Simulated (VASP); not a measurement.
# Be3VSn2 (R-3m) in VASP: single point with PBEsol

Aim: the single point of Be3VSn2 with PBEsol.

Program: VASP 6.6.1. These are calculated values, not measurements. Logs are shortened: lines on timing, memory, paths and dates and some standing lists are left out, and cuts for length are marked.

**1. The cell of the first run**

It takes space group R-3m (No. 166, trigonal). The conventional cell has a = 4.903 Å, b = 4.903 Å, c = 12.065 Å, α = 90.00°, β = 90.00°, γ = 120.00°. Within 3.7 Å of Sn (site symmetry 3m) lie 9 Be at 2.84 to 2.91 Å and 3 V at 2.87 Å and 4 Sn at 2.97 to 3.12 Å. Within 3.2 Å of V (site symmetry -3m) lie 6 Be at 2.46 Å and 6 Sn at 2.87 Å. Be (site symmetry 2/m) has 4 Be at 2.45 Å and 2 V at 2.46 Å and 6 Sn at 2.84 to 2.91 Å within 3.2 Å.

**2. Single point, PBEsol, collinear spin, ferromagnetic start**

Contents of INCAR:

```
SYSTEM = Be3VSn2
PREC = Accurate
ENCUT = 520
EDIFF = 1E-7
ISMEAR = -1
SIGMA = 0.05
LREAL = .FALSE.
LASPH = .TRUE.
NELM = 150
ALGO = Normal
ISIF = 2
LWAVE = .FALSE.
LCHARG = .FALSE.
ISPIN = 2
MAGMOM = 0 0 2 0 0 0
LORBIT = 11
LMAXMIX = 4
GGA = PS
NBANDS = 36
```

Contents of KPOINTS:

```
Automatic mesh
0
G
  7 7 7
  0 0 0
```

Contents of POSCAR:

```
Be3VSn2
1.0
    2.4513812035      1.4153055976      4.0218010993
   -2.4513812035      1.4153055976      4.0218010993
    0.0000000000     -2.8306111957      4.0218010991
Sn V Be
2 1 3
Direct
    0.3707576679      0.3707576679      0.3707576679
    0.6292423321      0.6292423321      0.6292423321
    0.0000000000      0.0000000000      0.0000000000
    0.0000000000      0.0000000000      0.5000000000
    0.5000000000      0.0000000000      0.0000000000
    0.0000000000      0.5000000000      0.0000000000
```

Potentials or basis: VASP PAW PBE potentials, release 64 (Sn_d, V_sv, Be).

Started as:

```console
cat potpaw_PBE.64/Sn_d/POTCAR potpaw_PBE.64/V_sv/POTCAR potpaw_PBE.64/Be/POTCAR > POTCAR
mpirun -np 1 vasp_std > vasp.out
```

OUTCAR:

```text
SYSTEM = Be3VSn2
   PREC = Accurate
   ENCUT = 520
   EDIFF = 1E-7
   ISMEAR = -1
   LREAL = .FALSE.
   LASPH = .TRUE.
   NELM = 150
   ISIF = 2
   ISPIN = 2
   LORBIT = 11
   GGA = PS

 ion  position               nearest neighbor table
   1  0.371  0.371  0.371-   5 2.84   6 2.84   4 2.84   3 2.87   3 2.87   3 2.87   4 2.91   4 2.91
                             6 2.91   5 2.91   6 2.91   5 2.91   2 2.97   2 2.97   2 2.97   2 3.12
   2  0.629  0.629  0.629-   5 2.84   6 2.84   4 2.84   3 2.87   3 2.87   3 2.87   4 2.91   4 2.91
                             5 2.91   6 2.91   5 2.91   6 2.91   1 2.97   1 2.97   1 2.97   1 3.12
   3  0.000  0.000  0.000-   5 2.46   6 2.46   6 2.46   5 2.46   4 2.46   4 2.46   1 2.87   2 2.87
                             1 2.87   2 2.87   1 2.87   2 2.87
   4  0.000  0.000  0.500-   3 2.46   3 2.46   1 2.84   2 2.84   2 2.91   2 2.91   1 2.91   1 2.91

   5  0.500  0.000  0.000-   3 2.46   3 2.46   1 2.84   2 2.84   1 2.91   2 2.91   1 2.91   2 2.91

   6  0.000  0.500  0.000-   3 2.46   3 2.46   1 2.84   2 2.84   1 2.91   2 2.91   2 2.91   1 2.91

  LATTYP: Found a trigonal (rhomboedric) cell.
 ALAT       =     4.9180528486
 COS(alpha) =     0.5031042107

  Lattice vectors:

 A1 = (   2.4513812035,   1.4153055976,   4.0218010993)
 A2 = (  -2.4513812035,   1.4153055976,   4.0218010993)
 A3 = (   0.0000000000,  -2.8306111957,   4.0218010991)

Analysis of symmetry for initial positions (statically):
=====================================================================
 Subroutine PRICEL returns:
 Original cell was already a primitive cell.

 Routine SETGRP: Setting up the symmetry group for a
 trigonal (rhombohedral) supercell.

 Subroutine GETGRP returns: Found 12 space group operations
 (whereof 12 operations were pure point group operations)
 out of a pool of 12 trial point group operations.

The static configuration has the point symmetry D_3d.

Analysis of symmetry for dynamics (positions and initial velocities):
=====================================================================
 Subroutine PRICEL returns:
 Original cell was already a primitive cell.

 Routine SETGRP: Setting up the symmetry group for a
 trigonal (rhombohedral) supercell.

 Subroutine GETGRP returns: Found 12 space group operations
 (whereof 12 operations were pure point group operations)
 out of a pool of 12 trial point group operations.

The dynamic configuration has the point symmetry D_3d.

Analysis of structural, dynamic, and magnetic symmetry:
=====================================================================
 Subroutine PRICEL returns:
 Original cell was already a primitive cell.

 Routine SETGRP: Setting up the symmetry group for a
 trigonal (rhombohedral) supercell.

 Subroutine GETGRP returns: Found 12 space group operations
 (whereof 12 operations were pure point group operations)
 out of a pool of 12 trial point group operations.

The overall configuration has the point symmetry D_3d.

 Subroutine INISYM returns: Found 12 space group operations
 (whereof 12 operations are pure point group operations),
 and found     1 'primitive' translations

----------------------------------------------------------------------------------------

                                     Primitive cell

  volume of cell :      83.7207

  direct lattice vectors                    reciprocal lattice vectors
     2.451381203  1.415305598  4.021801099     0.203966645  0.117760197  0.082881606
    -2.451381203  1.415305598  4.021801099    -0.203966645  0.117760197  0.082881606
     0.000000000 -2.830611196  4.021801099     0.000000000 -0.235520395  0.082881606

  length of vectors
     4.918052849  4.918052849  4.918052849     0.249678227  0.249678227  0.249678227

  position of ions in fractional coordinates (direct lattice)
     0.370757668  0.370757668  0.370757668
     0.629242332  0.629242332  0.629242332
     0.000000000  0.000000000  0.000000000
     0.000000000  0.000000000  0.500000000
     0.500000000  0.000000000  0.000000000
     0.000000000  0.500000000  0.000000000

  ion indices of the primitive-cell ions
   primitive index   ion index
                 1           1
                 2           2
                 3           3
                 4           4
[... 55 lines left out ...]
 [... further k-points ...]
   k-points           NKPTS =     44   k-points in BZ     NKDIM =     44   number of bands    NBANDS=     36
   number of dos      NEDOS =    301   number of ions     NIONS =      6
   total plane-waves  NPLWV =  64000
   dimension x,y,z NGX =    40 NGY =   40 NGZ =   40
   dimension x,y,z NGXF=    80 NGYF=   80 NGZF=   80
   ions per type =               2   1   3
   NGX,Y,Z   is equivalent  to a cutoff of  13.52, 13.52, 13.52 a.u.
   NGXF,Y,Z  is equivalent  to a cutoff of  27.04, 27.04, 27.04 a.u.
 SYSTEM =  Be3VSn2
   PREC   = accura    normal or accurate (medium, high low for compatibility)
   ISTART =      0    job   : 0-new  1-cont  2-samecut
   ICHARG =      2    charge: 1-file 2-atom 10-const
   ISPIN  =      2    spin polarized calculation?
   LNONCOLLINEAR =      F non collinear calculations
   LSORBIT =      F    spin-orbit coupling
   LASPH  =      T    aspherical Exc in radial PAW
   ENCUT  =  520.0 eV  38.22 Ry    6.18 a.u.   9.14  9.14  9.14*2*pi/ulx,y,z
   NELM   =    150;   NELMIN=  2; NELMDL= -5     # of ELM steps
   EDIFF  = 0.1E-06   stopping-criterion for ELM
   LREAL  =      F    real-space projection
   EDIFFG = 0.1E-05   stopping-criterion for IOM
   NSW    =      0    number of steps for IOM
   IBRION =     -1    ionic relax: 0-MD 1-quasi-New 2-CG
   NFREE  =      0    steps in history (QN), initial steepest desc. (CG)
   ISIF   =      2    stress and relaxation
   ISYM   =      2    0-nonsym 1-usesym 2-fastsym
   POTIM  = 0.5000    time-step for ionic-motion
   TEBEG  =    0.0;   TEEND  =   0.0 temperature during run
   PSTRESS=    0.0 pullay stress
   NELECT =      47.0000    total number of electrons
   NUPDOWN=      -1.0000    fix difference up-down
   EMIN   =  10.00;   EMAX   =-10.00  energy-range for DOS
   EFERMI =   0.00;   METHOD = LEGACY
   ISMEAR =    -1;   SIGMA  =   0.05  broadening in eV -4-tet -1-fermi 0-gaus
   EFERMI_NEDOS =   21; number of points for ismear=-14 and -15
   IALGO  =     38    algorithm
   IMIX   =      4    mixing-type and parameters
     AMIX     =   0.40;   BMIX     =  1.00
     AMIX_MAG =   1.60;   BMIX_MAG =  1.00
  volume/ion in A,a.u.               =      13.95        94.16
  Fermi-wavevector in a.u.,A,eV,Ry     =   1.350506  2.552086 24.815205  1.823866
  Thomas-Fermi vector in A             =   2.478005
   LORBIT       =     11    0 simple, 1 ext, 2 COOP (PROOUT), +10 PAW based schemes
   GGA     = PS    functional components
   LHFCALC =     F    Hartree Fock is set to
   AEXX    =    0.0000 exact exchange contribution
   IVDW    =     0    specifies the selected vdW correction
   LEPSILON=     F    determine dielectric tensor
   LRPA    =     F    only Hartree local field effects (RPA)
 spin polarized calculation
  energy-cutoff  :      520.00
  volume of cell :       83.72
 maximum number of plane-waves:      2271
 NGX is ok and might be reduce to    40
   NGX = 19   NGY = 19   NGZ = 19

 number of electron      46.9999997 magnetization       0.0001616

 Free energy of the ion-electron system (eV)
  ---------------------------------------------------
  ext. energy  EPLUGINS =         0.00000000
  ---------------------------------------------------
  free energy    TOTEN  =       -28.85549483 eV

  energy without entropy =      -28.83284609  energy(sigma->0) =      -28.84417046

 E-fermi :   8.7832     XC(G=0): -11.4067

 val. band max:        8.7799450389   @ k =  -0.2857   0.2857   0.1429
 cond. band min:       8.7983458480   @ k =   0.4286   0.2857   0.1429
 fundamental gap:      0.0184008091
 Fermi energy:         8.7832430680

 spin component 1

 k-point     1 :       0.0000    0.0000    0.0000
  band No.  band energies     occupation
      1     -54.2965      1.00000
      2     -28.3019      1.00000
      3     -28.3019      1.00000
      4     -28.2688      1.00000
      5     -12.4015      1.00000
      6     -12.3532      1.00000
[... 901 lines left out ...]
     34      15.7488      0.00000
     35      16.4991      0.00000

 [... further k-points ...]

 spin component 2

 k-point     1 :       0.0000    0.0000    0.0000
  band No.  band energies     occupation
      1     -54.2964      1.00000
      2     -28.3018      1.00000
      3     -28.3018      1.00000
      4     -28.2687      1.00000
      5     -12.4015      1.00000
      6     -12.3532      1.00000
[... 901 lines left out ...]
     34      15.7488      0.00000
     35      16.4991      0.00000

 [... further k-points ...]

 [bands above 35 left out]

------------------------ aborting loop because EDIFF is reached ----------------------------------------

  FORCE on cell =-STRESS in cart. coord.  units (eV):
  Direction    XX          YY          ZZ          XY          YZ          ZX
  --------------------------------------------------------------------------------------
  -------------------------------------------------------------------------------------
  Total        0.0476026      0.0476026      0.0867934      0.0000000     -0.0000000      0.0000000
  in kB        0.9109784      0.9109784      1.6609795      0.0000000     -0.0000000      0.0000000
  external PRESSURE =       1.1609788 kB  Pullay stress =       0.0000000 kB

 VOLUME and BASIS-vectors are now :
 -----------------------------------------------------------------------------
  energy-cutoff  :      520.00
  volume of cell :       83.72
      direct lattice vectors                 reciprocal lattice vectors
     2.451381203  1.415305598  4.021801099     0.203966645  0.117760197  0.082881606
    -2.451381203  1.415305598  4.021801099    -0.203966645  0.117760197  0.082881606
     0.000000000 -2.830611196  4.021801099     0.000000000 -0.235520395  0.082881606

 POSITION                                       TOTAL-FORCE (eV/Angst)
 -----------------------------------------------------------------------------------
      0.00000     -0.00000      4.47334        -0.000000     -0.000000      0.009961
      0.00000     -0.00000      7.59206        -0.000000      0.000000     -0.009961
      0.00000      0.00000      0.00000        -0.000000     -0.000000      0.000000
      0.00000     -1.41531      2.01090         0.000000     -0.000000      0.000000
      1.22569      0.70765      2.01090        -0.000000     -0.000000      0.000000
     -1.22569      0.70765      2.01090        -0.000000     -0.000000      0.000000
 -----------------------------------------------------------------------------------
    total drift:                                0.000000     -0.000000     -0.000000

  FREE ENERGIE OF THE ION-ELECTRON SYSTEM (eV)
  ---------------------------------------------------
  free  energy   TOTEN  =       -28.8554948342 eV

  energy  without entropy=      -28.8328460884  energy(sigma->0) =      -28.84417046

 total charge

# of ion       s       p       d       tot
------------------------------------------
    1        1.150   1.196  10.069  12.415
    2        1.150   1.196  10.069  12.415
    3        2.239   6.207   3.173  11.619
    4        0.418   0.538   0.000   0.956
    5        0.418   0.538   0.000   0.956
    6        0.418   0.538   0.000   0.956
--------------------------------------------------
tot          5.793  10.214  23.312  39.318

 magnetization (x)

# of ion       s       p       d       tot
------------------------------------------
    1       -0.000  -0.000   0.000  -0.000
    2       -0.000  -0.000   0.000  -0.000
    3        0.000   0.000   0.000   0.000
    4       -0.000  -0.000   0.000  -0.000
    5       -0.000  -0.000   0.000  -0.000
    6       -0.000  -0.000   0.000  -0.000
--------------------------------------------------
tot         -0.000  -0.000   0.000   0.000
```

Run time: 7.9 min. Hardware: 1 thread of AMD EPYC 7R43 (Zen 3), shared host; peak memory 0.38 GiB.

What came out:

* Free energy: -28.8555 eV
* Pressure: 0.1 GPa
* Largest force: 0.010 eV/Å
* Net moment: 0.00 μB per cell
* Valence electrons inside the program's atomic spheres: Sn 12.41; V 11.62; Be 0.96

Forces in eV/Å, atoms in the order of the input:
```
Sn   0.000  0.000  0.010
Sn   0.000  0.000 -0.010
V    0.000  0.000  0.000
Be   0.000  0.000  0.000
Be   0.000  0.000  0.000
Be   0.000  0.000  0.000
```

Caveat: the moments typed at the start vanished in this run; the PAW data sets were made with another functional, which shifts forces and pressure a little; spin-orbit coupling is left out, which moves the levels of the heavy elements.
